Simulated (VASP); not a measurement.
# LaSi3Ru with r2SCAN: from relaxation to properties, part 3 of 6

How well does r2SCAN reproduce what experiment finds for LaSi3Ru? The cell is relaxed first, and properties follow on it. The start is a computed cell from the Materials Project.

VASP 6.6.1; r2SCAN; plane waves and PAW (La, Si, Ru_pv).

Still holding for the runs below: This run has no spin polarisation. Its electron count is odd, so without a moment it is a metal by construction.

So far. Step 2 (Full relaxation (r2SCAN)): It ends with a largest force of 0.007 eV/Å and a pressure of -0.04 GPa. Step 3 (Density, ELF and potential (r2SCAN)): In this run the pressure is -0.05 GPa, small enough to go on.

## 4. Band structure (r2SCAN)

Levels along the symmetry lines show where the bands peak and cross; KPOINTS_OPT computes them in the converged potential.

The input, INCAR:

```
SYSTEM = LaSi3Ru
PREC = Accurate
ENCUT = 400
EDIFF = 1E-06
NELM = 100
ISMEAR = 0
SIGMA = 0.05
LREAL = .FALSE.
ALGO = Normal
METAGGA = R2SCAN
LASPH = .TRUE.
NBANDS = 33
LORBIT = 11
LWAVE = .FALSE.
LCHARG = .FALSE.
KPAR = 4
```

The input, POSCAR:

```
LaSi3Ru
1.0
    0.0000000000     -4.2525740404      0.0000000000
   -4.2525740404      0.0000000000      0.0000000000
    2.1262870202     -2.1262870202     -5.0089520901
La Si Ru
1 3 1
Direct
    0.9978202898      0.0021797102      0.0043594203
    0.4187652921      0.5812347079      0.1624694159
    0.2609087486      0.2390912514      0.4781825028
    0.7609087486      0.7390912514      0.4781825028
    0.6555979108      0.3444020892      0.6888041783
```

The input, KPOINTS:

```
Automatic mesh
0
Gamma
6 6 6
0 0 0
```

The input, KPOINTS_OPT:

```
Line mode
16
Line-mode
Reciprocal
  0.00000000   0.00000000   0.00000000 GAMMA
  0.50000000  -0.50000000   0.50000000 X

  0.50000000  -0.50000000   0.50000000 X
  0.59009901  -0.40990099   0.50000000 Y

  0.59009901  -0.40990099   0.50000000 Y
  0.59009901   0.00000000   0.29504951 S

  0.59009901   0.00000000   0.29504951 S
  0.00000000   0.00000000   0.00000000 GAMMA

  0.00000000   0.00000000   0.00000000 GAMMA
  0.00000000   0.00000000  -0.50000000 Z

  0.00000000   0.00000000  -0.50000000 Z
  0.40990099   0.00000000  -0.29504951 S1

  0.40990099   0.00000000  -0.29504951 S1
  0.50000000   0.00000000   0.00000000 N

  0.50000000   0.00000000   0.00000000 N
  0.50000000  -0.50000000   0.25000000 P

  0.50000000  -0.50000000   0.25000000 P
  0.40990099  -0.40990099  -0.09009901 Y1

  0.40990099  -0.40990099  -0.09009901 Y1
  0.00000000   0.00000000  -0.50000000 Z

  0.50000000  -0.50000000   0.50000000 X
  0.50000000  -0.50000000   0.25000000 P
```

The projector-augmented-wave data sets are La, Si and Ru_pv (PBE family, release 64).

Command:

```bash
mpirun -np 4 vasp_std
```

What it wrote:

```text
[banner, memory and clock lines left out]
running    4 mpi-ranks, on    1 nodes
 distrk:  each k-point on    1 cores,    4 groups
 distr:  one band on    1 cores,    1 groups

 POSCAR found type information on POSCAR LaSiRu
 POSCAR found :  3 types and       5 ions
 [... a notice as in an earlier step ...]

 LDA part: xc-table for (None), standard interpolation
 POSCAR, INCAR and KPOINTS ok, starting setup
 FFT: planning ... GRIDC
 FFT: planning ... GRID_SOFT
 FFT: planning ... GRID
 WAVECAR not read
 entering main loop
       N       E                     dE             d eps       ncg     rms          rms(c)
DAV:   1     0.174623347103E+03    0.17462E+03   -0.14488E+04  2532   0.119E+03
DAV:   2    -0.702655544679E+02   -0.24489E+03   -0.21878E+03  2120   0.264E+02
DAV:   3    -0.934128788136E+02   -0.23147E+02   -0.21708E+02  2463   0.838E+01
DAV:   4    -0.951749496138E+02   -0.17621E+01   -0.17492E+01  3616   0.211E+01
DAV:   5    -0.952059647258E+02   -0.31015E-01   -0.30979E-01  2696   0.226E+00    0.180E+01
DAV:   6    -0.856198585969E+02    0.95861E+01   -0.99161E+00  2832   0.196E+01    0.612E+00
DAV:   7    -0.851686689216E+02    0.45119E+00   -0.32991E+00  3200   0.117E+01    0.514E+00
DAV:   8    -0.851435940268E+02    0.25075E-01   -0.34775E-01  2744   0.349E+00    0.195E+00
DAV:   9    -0.851521281488E+02   -0.85341E-02   -0.10067E-01  3048   0.179E+00    0.700E-01
DAV:  10    -0.851525444830E+02   -0.41633E-03   -0.15748E-02  3192   0.745E-01    0.177E-01
DAV:  11    -0.851530383081E+02   -0.49383E-03   -0.13574E-03  3392   0.184E-01    0.101E-01
DAV:  12    -0.851532368762E+02   -0.19857E-03   -0.52803E-04  3272   0.121E-01    0.423E-02
DAV:  13    -0.851532364834E+02    0.39283E-06   -0.10314E-04  3192   0.564E-02    0.108E-02
DAV:  14    -0.851532379831E+02   -0.14998E-05   -0.11050E-05  3456   0.153E-02    0.428E-03
DAV:  15    -0.851532378892E+02    0.93894E-07   -0.26325E-06  2098   0.764E-03
   1 F= -.85153238E+02 E0= -.85152199E+02  d E =-.207859E-02
 Start KPOINTS_OPT (optional k-point list driver)
k-point batch [1-30\176]
       N       E                     dE             ncg
DAV:   1     0.297834872267E+04   -0.21543E+05     2508
DAV:   2    -0.451839645874E+04   -0.74967E+04     2055
DAV:   3    -0.522305786105E+04   -0.70466E+03     2474
DAV:   4    -0.527054033027E+04   -0.47482E+02     3495
DAV:   5    -0.527168174530E+04   -0.11414E+01     2760
DAV:   6    -0.527175154705E+04   -0.69802E-01     3552
DAV:   7    -0.527175288416E+04   -0.13371E-02     2824
DAV:   8    -0.527175293782E+04   -0.53656E-04     3344
DAV:   9    -0.527175293992E+04   -0.21056E-05     1872
DAV:  10    -0.527175294005E+04   -0.12080E-06     1744
[...]
k-point batch [151-176\176]
       N       E                     dE             ncg
DAV:   1     0.605422360436E+04   -0.21461E+05     2196
DAV:   2    -0.135044098521E+03   -0.61893E+04     1789
DAV:   3    -0.738281846520E+03   -0.60324E+03     2230
DAV:   4    -0.778521736035E+03   -0.40240E+02     3072
DAV:   5    -0.779494347127E+03   -0.97261E+00     2312
DAV:   6    -0.779555923134E+03   -0.61576E-01     3136
DAV:   7    -0.779557372765E+03   -0.14496E-02     2432
DAV:   8    -0.779557440473E+03   -0.67708E-04     3048
DAV:   9    -0.779557443399E+03   -0.29255E-05     1640
DAV:  10    -0.779557443556E+03   -0.15772E-06     1512
```

Elapsed: 2.7 min, on 4 MPI ranks of Intel Xeon Platinum 8488C (Sapphire Rapids), shared host; peak memory 0.98 GiB; 11 min of CPU time.

From OUTCAR (step 4):

```text
The static configuration has the point symmetry C_4v.

 Found     30 irreducible k-points:

   k-points           NKPTS =     30   k-points in BZ     NKDIM =     30   number of bands    NBANDS=     33

   NELECT =      37.0000    total number of electrons

 E-fermi :   9.4597

 k-point     1 :       0.0000    0.0000    0.0000
  band No.  band energies     occupation
    ...
     14       6.6028      2.00000
     15       7.4401      2.00000
     16       7.6845      2.00000
     17       8.6929      2.00000
     18       8.6929      2.00000
     19      10.0753      0.00000
     20      10.0753      0.00000
     21      11.4432      0.00000
     22      12.1504      0.00000
     23      12.3024      0.00000
    ...

 k-point     2 :       0.1667    0.0000    0.0000
  band No.  band energies     occupation
    ...
     15       7.2457      2.00000
     16       7.6080      2.00000
     17       8.6794      2.00000
     18       8.7203      2.00000
     19       9.4750      0.66433
     20       9.6464      0.00000
     21      11.4996      0.00000
     22      12.2185      0.00000
     23      12.4031      0.00000
     24      12.4909      0.00000
    ...

  Total       -0.0141220     -0.0141220     -0.0250165      0.0000000      0.0000000      0.0000000
  in kB       -0.2497783     -0.2497783     -0.4424727      0.0000000      0.0000000      0.0000000
  external PRESSURE =      -0.3140098 kB  Pullay stress =       0.0000000 kB

 POSITION                                       TOTAL-FORCE (eV/Angst)
 -----------------------------------------------------------------------------------
     -0.00000     -4.25257     -0.02184        -0.000000      0.000000      0.003373
     -2.12629     -2.12629     -0.81380         0.000000     -0.000000      0.005332
      0.00000     -2.12629     -2.39519         0.000000      0.000000     -0.006542
     -2.12629     -4.25257     -2.39519        -0.000000     -0.000000     -0.006542
     -0.00000     -4.25257     -3.45019        -0.000000      0.000000      0.004379
 -----------------------------------------------------------------------------------
    total drift:                               -0.000537      0.000537      0.005528

  FREE ENERGIE OF THE ION-ELECTRON SYSTEM (eV)
  ---------------------------------------------------
  free  energy   TOTEN  =       -85.1532378892 eV

  energy  without entropy=      -85.1511592991  energy(sigma->0) =      -85.15219859

[... 8 parts as in an earlier step ...]

[... 5 further parts left out ...]
```

Spin-orbit coupling is off here; with elements this heavy it splits and shifts levels by tenths of an eV or more. The cell is typed on its shortest vectors, so the axes of tensors and the coordinates of k-points follow the printed cell and not the standard setting.

This step gave:

```
bands    : 33
pressure : -0.03140 GPa
```

Electronic bands along the path, in eV, zero at the Fermi level; # counts the bands kept:

```
          point     #9    #10    #11    #12    #13   #14   #15   #16
              Γ  -1.78  -0.77  -0.77   0.62   0.62  1.98  2.69  2.84
0.47 of the way  -1.57  -1.42  -0.71  -0.28   0.94  2.49  2.84  3.00
              X  -2.06  -2.05  -1.38  -0.95   2.59  2.64  2.99  3.17
0.47 of the way  -1.92  -1.91  -1.34  -0.92   2.51  2.67  2.98  3.15
              Y  -1.82  -1.59  -1.20  -0.81   2.33  2.70  2.91  3.08
0.47 of the way  -2.01  -1.07  -0.46  -0.33   1.72  2.40  2.77  2.83
              S  -1.95  -1.61  -0.66   0.37   1.48  2.49  2.86  2.92
0.47 of the way  -1.65  -0.99  -0.94  -0.56  -0.04  2.39  3.01  3.02
              Γ  -1.78  -0.77  -0.77   0.62   0.62  1.98  2.69  2.84
0.47 of the way  -1.33  -1.33  -0.77   1.24   1.24  1.69  2.51  2.74
              Z  -1.81  -1.67   0.44   1.30   1.30  2.05  2.17  2.60
0.53 of the way  -1.96  -1.40   0.79   1.07   1.92  1.94  2.41  2.51
             S1  -1.95  -1.61  -0.66   0.37   1.48  2.49  2.86  2.92
0.47 of the way  -1.75  -1.70  -0.92   0.16   1.10  2.43  2.79  2.99
              N  -1.81  -1.53  -0.98   0.04   0.80  2.27  2.74  3.03
0.47 of the way  -1.99  -1.59  -1.01  -0.12   1.58  2.43  2.86  2.96
              P  -1.89  -1.77  -1.77  -1.18   2.18  2.82  2.82  3.16
0.47 of the way  -1.91  -1.86  -1.49  -0.99   2.31  2.71  2.93  3.14
             Y1  -1.82  -1.59  -1.20  -0.81   2.33  2.70  2.91  3.08
0.47 of the way  -2.04  -0.29   0.27   0.73   1.09  1.36  2.60  2.85
              Z  -1.81  -1.67   0.44   1.30   1.30  2.05  2.17  2.60
      jump to X  -2.06  -2.05  -1.38  -0.95   2.59  2.64  2.99  3.17
0.53 of the way  -1.98  -1.97  -1.52  -1.06   2.35  2.70  2.94  3.16
              P  -1.89  -1.77  -1.77  -1.18   2.18  2.82  2.82  3.16
```

Of the projections kept (La, Si, Ru), the largest for each band there; the rest of the weight can lie on other orbitals:

```
point       #9      #10      #11      #12      #13      #14      #15      #16
    Γ  Ru 0.81  Ru 0.79  Ru 0.79  Si 0.52  Si 0.52  Si 0.50  Ru 0.48  La 0.97
    X  Ru 0.91  Ru 0.81  Ru 0.85  Ru 0.80  La 0.72  La 0.91  La 0.91  La 0.97
    Y  Ru 0.80  Ru 0.77  Ru 0.86  Ru 0.72  La 0.72  La 0.83  La 0.92  La 0.92
    S  Ru 0.60  Si 0.38  Si 0.45  Ru 0.53  Ru 0.52  La 0.76  La 0.84  La 0.78
    Γ  Ru 0.81  Ru 0.79  Ru 0.79  Si 0.52  Si 0.52  Si 0.50  Ru 0.48  La 0.97
    Z  Ru 0.60  Ru 0.48  Si 0.62  La 0.71  La 0.71  La 0.70  La 0.71  La 1.00
```

There is no gap at this level.

## 5. Density of states (r2SCAN)

Here the states are counted by energy and projected on the atoms. The mesh is finer than in the run before.

INCAR, as its differences from that of step 4:

```diff
@@ -5,3 +5,3 @@
 NELM = 100
-ISMEAR = 0
+ISMEAR = -5
 SIGMA = 0.05
@@ -16 +16,2 @@
 KPAR = 4
+NEDOS = 2001
```

POSCAR is that of step 4.

The input, KPOINTS:

```
Automatic mesh
0
Gamma
9 9 9
0 0 0
```

Command:

```bash
mpirun -np 4 vasp_std
```

What it wrote:

```text
[... set-up lines as in an earlier step ...]
 entering main loop
       N       E                     dE             d eps       ncg     rms          rms(c)
DAV:   1     0.183705848348E+03    0.18371E+03   -0.14277E+04  6134   0.118E+03
DAV:   2    -0.680879927310E+02   -0.25179E+03   -0.22570E+03  5197   0.267E+02
DAV:   3    -0.932829879653E+02   -0.25195E+02   -0.23445E+02  6305   0.854E+01
DAV:   4    -0.951538286939E+02   -0.18708E+01   -0.18563E+01  8785   0.219E+01
DAV:   5    -0.951910150661E+02   -0.37186E-01   -0.37109E-01  6748   0.251E+00    0.180E+01
DAV:   6    -0.856173062764E+02    0.95737E+01   -0.99573E+00  7156   0.197E+01    0.614E+00
DAV:   7    -0.851633519283E+02    0.45395E+00   -0.33612E+00  7980   0.116E+01    0.513E+00
DAV:   8    -0.851380947069E+02    0.25257E-01   -0.34262E-01  6916   0.345E+00    0.196E+00
DAV:   9    -0.851467946772E+02   -0.87000E-02   -0.97928E-02  7523   0.178E+00    0.688E-01
DAV:  10    -0.851471659571E+02   -0.37128E-03   -0.14941E-02  8100   0.736E-01    0.176E-01
DAV:  11    -0.851476462466E+02   -0.48029E-03   -0.12638E-03  8211   0.171E-01    0.986E-02
DAV:  12    -0.851478349199E+02   -0.18867E-03   -0.50057E-04  8276   0.111E-01    0.409E-02
DAV:  13    -0.851478354013E+02   -0.48142E-06   -0.10231E-04  8516   0.534E-02    0.116E-02
DAV:  14    -0.851478371649E+02   -0.17636E-05   -0.59880E-06  7371   0.126E-02    0.461E-03
DAV:  15    -0.851478371245E+02    0.40423E-07   -0.31775E-06  6118   0.829E-03
   1 F= -.85147837E+02 E0= -.85147837E+02  d E =0.000000E+00
 -----------------------------------------------------------------------------
|                                                                             |
|           W    W    AA    RRRRR   N    N  II  N    N   GGGG   !!!           |
|           W    W   A  A   R    R  NN   N  II  NN   N  G    G  !!!           |
|           W    W  A    A  R    R  N N  N  II  N N  N  G       !!!           |
|           W WW W  AAAAAA  RRRRR   N  N N  II  N  N N  G  GGG   !            |
|           WW  WW  A    A  R   R   N   NN  II  N   NN  G    G                |
|           W    W  A    A  R    R  N    N  II  N    N   GGGG   !!!           |
|                                                                             |
|     Tetrahedron method does not include variations of the Fermi             |
|     occupations, so forces and stress will be inaccurate. We suggest        |
|     using a different smearing scheme ISMEAR = 1 or 2 for metals in         |
|     relaxations.                                                            |
|                                                                             |
 -----------------------------------------------------------------------------
```

It took 97 s on 4 MPI ranks; peak memory 1.1 GiB; 6.4 min of CPU time.

Parts of OUTCAR (step 5):

```text
   k-points           NKPTS =     75   k-points in BZ     NKDIM =     75   number of bands    NBANDS=     33

   NELECT =      37.0000    total number of electrons

 E-fermi :   9.5151

 k-point     1 :       0.0000    0.0000    0.0000
  band No.  band energies     occupation
    ...
     14       6.6028      2.00000
     15       7.4401      2.00000
     16       7.6793      2.00000
     17       8.6920      2.00000
     18       8.6920      2.00000
     19      10.0730     -0.08543
     20      10.0730      0.00000
     21      11.4417      0.00000
     22      12.1529      0.00000
     23      12.3015      0.00000
    ...

  Total        0.0382262      0.0382262     -0.2699327      0.0000000      0.0000000      0.0000000
  in kB        0.6761163      0.6761163     -4.7743622      0.0000000      0.0000000      0.0000000
  external PRESSURE =      -1.1407099 kB  Pullay stress =       0.0000000 kB

 POSITION                                       TOTAL-FORCE (eV/Angst)
 -----------------------------------------------------------------------------------
     -0.00000     -4.25257     -0.02184         0.000000     -0.000000      0.056021
     -2.12629     -2.12629     -0.81380         0.000000     -0.000000     -0.015269
      0.00000     -2.12629     -2.39519         0.000000     -0.000000     -0.021003
     -2.12629     -4.25257     -2.39519         0.000000     -0.000000     -0.021003
     -0.00000     -4.25257     -3.45019        -0.000000      0.000000      0.001254
 -----------------------------------------------------------------------------------
    total drift:                               -0.000542      0.000542      0.005205

  FREE ENERGIE OF THE ION-ELECTRON SYSTEM (eV)
  ---------------------------------------------------
  free  energy   TOTEN  =       -85.1478371245 eV

  energy  without entropy=      -85.1478371245  energy(sigma->0) =      -85.14783712

[... 6 parts as in an earlier step ...]

[... 10 further parts left out ...]
```

With tetrahedra the forces and stress of a metal are not exact derivatives of the energy.

Numbers from this step:

```yaml
irreducible_k_points: 75
free_energy_toten: -85.1478 eV
fermi_energy: 9.515 eV
pressure: -0.1141 GPa
dos_at_the_fermi_level: 1.907 states/eV/cell
```

The density of states has structure finer than the step of the table below, so its rows give means over 0.5 eV, whole bins alone (the curve runs from -12.0 to 3.04 eV). Peaks (eV: height): total -4.02: 6.40, -3.52: 5.69, -2.05: 8.30, -1.47: 5.65; Ru d -3.93: 1.74, -3.52: 2.06, -2.05: 3.94, -1.47: 2.06; Si p -4.43: 0.902, -4.02: 1.16, -3.52: 0.888, -2.05: 0.75; La d -2.05: 0.378, -0.90: 0.407, 2.80: 0.869, 2.96: 0.753.

States under -12.0 eV and over 3.0 eV are left out. Density of states against energy, zero at the Fermi level; means over each step; values in states/eV/cell:

```
energy (eV)  total     Ru d     La f     Si p     La d     Si s
      -11.5  0.242   3.9e-4   2.3e-5  0.00263   2.0e-4   0.0854
      -11.0  0.708  0.00418   1.0e-4   0.0122  0.00143    0.249
      -10.5   1.09   0.0143   2.2e-4   0.0290  0.00554    0.378
      -10.0   1.32   0.0273   6.3e-4   0.0484   0.0117    0.452
       -9.5  0.551   0.0133   3.5e-4   0.0255  0.00772    0.186
       -9.0  0.278  0.00796   2.4e-4   0.0126  0.00325   0.0894
       -8.5   1.39   0.0595  0.00127   0.0551   0.0175    0.471
       -8.0   1.37   0.0764  0.00202   0.0564   0.0197    0.465
       -7.5   1.47   0.0865  0.00300   0.0666   0.0238    0.483
       -7.0   1.41    0.117  0.00442   0.0638   0.0257    0.469
       -6.5   1.69    0.200  0.00688   0.0710   0.0267    0.570
       -6.0  0.515   0.0601  0.00314   0.0216  0.00541    0.179
       -5.5  0.126   0.0142   2.5e-4   0.0250  0.00291  0.00272
       -5.0   1.32    0.224  0.00387    0.264   0.0214   0.0315
       -4.5   3.09    0.754  0.00929    0.597   0.0627   0.0495
       -4.0   3.81     1.15   0.0125    0.671    0.102   0.0555
       -3.5   3.54     1.22   0.0127    0.558   0.0849   0.0455
       -3.0   3.18     1.21   0.0107    0.457   0.0913   0.0428
       -2.5   3.02     1.34   0.0190    0.372   0.0974   0.0422
       -2.0   5.70     2.60   0.0315    0.550    0.247   0.0642
       -1.5   3.57     1.32   0.0386    0.423    0.165   0.0438
       -1.0   3.46     1.08   0.0542    0.375    0.243   0.0673
       -0.5   2.21    0.637   0.0469    0.231    0.170   0.0557
        0.0   1.86    0.483   0.0675    0.213    0.119   0.0603
        0.5   1.52    0.322   0.0829    0.200    0.104   0.0468
        1.0   1.67    0.308    0.130    0.197    0.168   0.0423
        1.5   1.73    0.225    0.231    0.180    0.188   0.0464
        2.0   2.40    0.260    0.504    0.180    0.314   0.0732
        2.5   4.86    0.460     2.06    0.243    0.565    0.101
```

Force by atom:

```
atom  x (eV/Å)  y (eV/Å)  z (eV/Å)    size
 La1    0.0000    0.0000    0.0560  0.0560
 Si2    0.0000    0.0000   -0.0153  0.0153
 Si3    0.0000    0.0000   -0.0210  0.0210
 Si4    0.0000    0.0000   -0.0210  0.0210
 Ru5    0.0000    0.0000    0.0013  0.0013
```

The finer mesh and the other smearing move the Fermi level by +0.06 eV from the 6×6×6 run, one measure of the sampling error in the zero of the bands above. Of the states within 0.3 eV of the Fermi level, the largest shares in the PAW spheres are Ru d 26 %, Si p 11 % and La d 6 %. The rest lies in smaller channels or between the spheres.

[end of part 3 of 6]

[Lines on the potential files, build, host, timing and source positions are cut from VASP's logs without a mark.]

[Logs are printed without paths, hosts, clocks, repeated set-up lines and the standing remarks that a program may print on its own settings, such as how far it seeks lower states.]

[Hosts, paths, dates, database ids (printed as entryN), source tags and the programs' standing remarks are cut or masked in the printed files.]

[A measured line is paired with the nearest computed mode of its activity, which favours agreement.]

[In band tables of VASP the shares of atoms and orbitals are scaled to a sum of 1 inside the atoms' spheres.]
